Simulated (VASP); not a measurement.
Method: PBE GGA, VASP's PBE PAW potentials (set 64) (plane waves; VASP).

VASP input:

File POSCAR:
```
Rh
1
    0.0000000000     1.9285270000     1.8847810000
    1.8717380000     0.0000000000     1.8847810000
    1.8717380000     1.9285270000     0.0000000000
Rh
1
Direct
  0.0000000000   0.0000000000   0.0000000000
```

INCAR:
```
! general
SYSTEM   =  Rh
PREC     =  Accurate
ENCUT    =  400
LREAL    =  F
LASPH    =  T

! electronic loop
EDIFF    =  1E-6
NELM     =  100
ALGO     =  Normal
LMAXMIX  =  4

! smearing
ISMEAR   =  1
SIGMA    =  0.1

! functional
GGA      =  PE

! ions
ISIF     =  2

! output
LWAVE    =  F
LCHARG   =  F
```

**KPOINTS**
```
Automatic mesh
0
gamma
 4 4 4
```

POTCAR, in this order: Rh_pv (PBE.64 set). Program: vasp_std.

The run wrote:

**OSZICAR**
```
       N       E                     dE             d eps       ncg     rms          rms(c)
DAV:   1     0.936828153704E+02    0.93683E+02   -0.82865E+03   420   0.121E+03
DAV:   2    -0.679605014673E+01   -0.10048E+03   -0.94763E+02   405   0.340E+02
DAV:   3    -0.812561971922E+01   -0.13296E+01   -0.13269E+01   456   0.448E+01
DAV:   4    -0.813310478324E+01   -0.74851E-02   -0.74847E-02   441   0.346E+00
DAV:   5    -0.813320810458E+01   -0.10332E-03   -0.10332E-03   447   0.388E-01    0.985E+00
DAV:   6    -0.769509354937E+01    0.43811E+00   -0.12710E+00   408   0.164E+01    0.322E+00
DAV:   7    -0.768617504055E+01    0.89185E-02   -0.51667E-03   438   0.955E-01    0.177E+00
DAV:   8    -0.768269509889E+01    0.34799E-02   -0.16911E-03   426   0.643E-01    0.547E-02
DAV:   9    -0.768268951638E+01    0.55825E-05   -0.49280E-05   468   0.972E-02    0.157E-02
DAV:  10    -0.768269301733E+01   -0.35010E-05   -0.33657E-06   410   0.238E-02    0.451E-03
DAV:  11    -0.768269217615E+01    0.84118E-06   -0.29382E-07   246   0.866E-03
   1 F= -.76826922E+01 E0= -.76827605E+01  d E =0.205104E-03
```

OUTCAR:
```
------------------------ aborting loop because EDIFF is reached ----------------------------------------
  FORCE on cell =-STRESS in cart. coord.  units (eV):
  Direction    XX          YY          ZZ          XY          YZ          ZX
  --------------------------------------------------------------------------------------
  Total        0.3855079     -0.4579637      0.2061021      0.0000000      0.0000000      0.0000000
  in kB       45.3923035    -53.9237349     24.2678493      0.0000000      0.0000000      0.0000000
  external PRESSURE =       5.2454726 kB  Pullay stress =       0.0000000 kB
  volume of cell :       13.61
      direct lattice vectors                 reciprocal lattice vectors
     0.000000000  1.928527000  1.884781000    -0.267131404  0.259265232  0.265282810
     1.871738000  0.000000000  1.884781000     0.267131404 -0.259265232  0.265282810
     1.871738000  1.928527000  0.000000000     0.267131404  0.259265232 -0.265282810
 POSITION                                       TOTAL-FORCE (eV/Angst)
 -----------------------------------------------------------------------------------
      0.00000      0.00000      0.00000         0.000000      0.000000      0.000000
 -----------------------------------------------------------------------------------
    total drift:                                0.000000     -0.000000      0.000000
  FREE ENERGIE OF THE ION-ELECTRON SYSTEM (eV)
  ---------------------------------------------------
  free  energy   TOTEN  =        -7.6826921762 eV

  energy  without entropy=       -7.6828972801  energy(sigma->0) =       -7.68276054
```
(Selected blocks of OUTCAR.)

The crystal is fcc Rh with its cell strained to face-centred orthorhombic (Fmmm). The cell was not relaxed at this level. The k-mesh is coarse (spacing up to 0.72 per Å, 2π included), so the numbers may not be converged in it. The run is one of a series of settings (KPOINTS 4×4×4 Γ-centred mesh against the base run), some of them coarse on purpose.
